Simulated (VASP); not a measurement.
Output of a VASP run:

File OSZICAR:
```
       N       E                     dE             d eps       ncg     rms          rms(c)
DAV:   1     0.115422724449E+03    0.11542E+03   -0.85203E+03  1222   0.122E+03
DAV:   2     0.886479817570E+00   -0.11454E+03   -0.10834E+03  1332   0.281E+02
DAV:   3    -0.436173557822E+01   -0.52482E+01   -0.52186E+01  1452   0.608E+01
DAV:   4    -0.439254160777E+01   -0.30806E-01   -0.30800E-01  1307   0.481E+00
DAV:   5    -0.439271096740E+01   -0.16936E-03   -0.16936E-03  1472   0.348E-01    0.695E+00
DAV:   6    -0.409674062478E+01    0.29597E+00   -0.62686E-01  1739   0.119E+01    0.550E+00
DAV:   7    -0.408843453412E+01    0.83061E-02   -0.12176E-01  1317   0.286E+00    0.256E+00
DAV:   8    -0.408775965555E+01    0.67488E-03   -0.14348E-02  1267   0.171E+00    0.201E-01
DAV:   9    -0.408760189371E+01    0.15776E-03   -0.21147E-03  1427   0.713E-01    0.751E-02
DAV:  10    -0.408760460384E+01   -0.27101E-05   -0.20013E-04  1282   0.204E-01    0.330E-02
DAV:  11    -0.408762170643E+01   -0.17103E-04   -0.53795E-05  1277   0.843E-02    0.126E-02
DAV:  12    -0.408761949517E+01    0.22113E-05   -0.11763E-05  1337   0.512E-02    0.515E-03
DAV:  13    -0.408761979837E+01   -0.30320E-06   -0.17304E-06  1272   0.879E-03    0.317E-03
DAV:  14    -0.408761970739E+01    0.90982E-07   -0.14308E-07  1078   0.424E-03
   1 F= -.47001130E+01 E0= -.47001767E+01  d E =0.191008E-03
```

File OUTCAR:
```
------------------------ aborting loop because EDIFF is reached ----------------------------------------
 Edisp (eV)   -0.61249
  FORCE on cell =-STRESS in cart. coord.  units (eV):
  Direction    XX          YY          ZZ          XY          YZ          ZX
  --------------------------------------------------------------------------------------
  Total      -0.51061    -0.51061    -0.51061    -0.00000     0.00000     0.00000
  in kB     -13.44042   -13.44042   -13.44042    -0.00000     0.00000     0.00000
  external pressure =      -13.44 kB  Pullay stress =        0.00 kB
  volume of cell :       60.87
      direct lattice vectors                 reciprocal lattice vectors
     0.000000000  3.122141612  3.122141612    -0.160146483  0.160146483  0.160146483
     3.122141612  0.000000000  3.122141612     0.160146483 -0.160146483  0.160146483
     3.122141612  3.122141612  0.000000000     0.160146483  0.160146483 -0.160146483
  FREE ENERGIE OF THE ION-ELECTRON SYSTEM (eV)
  ---------------------------------------------------
  free  energy   TOTEN  =        -4.7001130473 eV

  energy  without entropy=       -4.7003040554  energy(sigma->0) =       -4.70017672
```
(Selected blocks of OUTCAR.)

**POSCAR**
```
HgSe
1
    0.0000000000     3.1221416119     3.1221416119
    3.1221416119     0.0000000000     3.1221416119
    3.1221416119     3.1221416119     0.0000000000
Hg Se
1 1
Direct
  0.0000000000   0.0000000000   0.0000000000
  0.2500000000   0.2500000000   0.2500000000
```

Question: Reconstruct the remaining input files.

Answer: This is not unique; one that fits is the input of the run itself, PBE GGA with D3 dispersion (Becke-Johnson damping), plane waves, VASP's PBE PAW potentials (set 64).

File KPOINTS:
```
Automatic mesh
0
Gamma
10 10 10
0 0 0
```

**INCAR**
```
# general
SYSTEM =HgSe
PREC   =Accurate
ENCUT  =520
LREAL  =F
LASPH  =T

# electronic loop
EDIFF  =1E-7
NELM   =100
ALGO   =Normal
LMAXMIX=6

# smearing
ISMEAR =1
SIGMA  =0.1

# functional
GGA    =PE
IVDW   =12

# ions
ISIF   =2

# output
LWAVE  =F
LCHARG =F
```

POTCAR, in this order: Hg Se (PBE.64 set). Program: vasp_std.

The compound is HgSe in the zinc blende structure. This cell is one point of a volume scan, at 1.03 of the reference volume.
